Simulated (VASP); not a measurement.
TbHgAsO: single point with PBE

The system is TbHgAsO.

```
Tb Hg As O
1.0
     4.21181    0.00000    0.00000
     0.00000    4.21181    0.00000
     0.00000    0.00000    8.44478
Tb Hg As O
2 2 2 2
Direct
  0.25000 0.25000 0.13338
  0.75000 0.75000 0.86662
  0.75000 0.25000 0.50000
  0.25000 0.75000 0.50000
  0.25000 0.25000 0.66640
  0.75000 0.75000 0.33360
  0.75000 0.25000 0.00000
  0.25000 0.75000 0.00000
```

The cell was built by a generator and needn't be a form met in nature.

```json
{
 "Program": "VASP 6.6.1",
 "Task": "single point",
 "Functional": "PBE",
 "Potentials or basis": "VASP PAW PBE potentials, release 64 (Tb, Hg, As, O)",
 "Cutoff": "520 eV",
 "k mesh": "6 × 6 × 3",
 "Occupations": "fermi-dirac, width 0.1 eV",
 "Spin": "collinear spin, typed start",
 "Starting moments": "[6.0, -6.0, 0.0, 0.0, 0.0, 0.0, 0.0, 0.0] μB"
}
```

```json
{
  "Pressure": "10.3 GPa",
  "Largest force": "4.565 eV/Å",
  "Band gap on the k mesh": "none (metal or under the smearing width)",
  "Net moment": "0.00 μB per cell",
  "Site moments": "Tb +5.69, -5.69; Hg +0.00; As +0.00, -0.00; O +0.00 μB",
  "Valence electrons inside the program's atomic spheres": "Tb 16.20; Hg 10.82; As 2.86; O 4.98"
}
```

Forces on the atoms (eV/Å):
```
Tb   0.000  0.000 -1.784
Tb   0.000  0.000  1.784
Hg   0.000  0.000  0.000
Hg   0.000  0.000  0.000
As   0.000  0.000  4.565
As   0.000  0.000 -4.565
O    0.000  0.000  0.000
O    0.000  0.000  0.000
```

Stress tensor (GPa, compression positive):
```
 9.57  0.00  0.00
 0.00  9.57  0.00
 0.00  0.00 11.89
```

Levels at points of the mesh, in eV from the Fermi level:
Spin up:
| k point | band 39 | band 40 | band 41 | band 42 | band 43 | band 44 | band 45 | band 46 |
| --- | --- | --- | --- | --- | --- | --- | --- | --- |
| (0.00, 0.00, 0.00) | -0.72 | 0.02 | 0.02 | 0.19 | 0.21 | 0.21 | 0.24 | 0.49 |
| (0.50, 0.00, 0.00) | -1.22 | -1.03 | -0.98 | -0.02 | 0.00 | 0.30 | 0.41 | 0.48 |
| (0.50, 0.50, 0.00) | -2.54 | -2.48 | -2.48 | -0.02 | -0.02 | 0.43 | 0.50 | 0.50 |
Spin down:
```tsv
k point	band 40	band 41	band 42	band 43	band 44	band 45
(0.00, 0.00, 0.00)	0.02	0.02	0.19	0.21	0.21	0.24
(0.50, 0.00, 0.00)	-1.03	-0.98	-0.02	0.00	0.30	0.41
(0.50, 0.50, 0.00)	-2.48	-2.48	-0.02	-0.02	0.43	0.50
```

Wall time 29 min on 1 thread of AMD EPYC 9R45 96-Core Processor (Zen 5), on a shared host, peak memory 0.46 GiB.

Caveat: the magnetic or orbital state may not be the lowest; without U or exact exchange the f levels are misplaced, which can close gaps and shift moments and volumes; forces of over 1 eV/Å show positions far from the minimum, so gaps and moduli don't describe the material at rest. Spin-orbit coupling is left out, which matters for the levels of Hg, Tb.
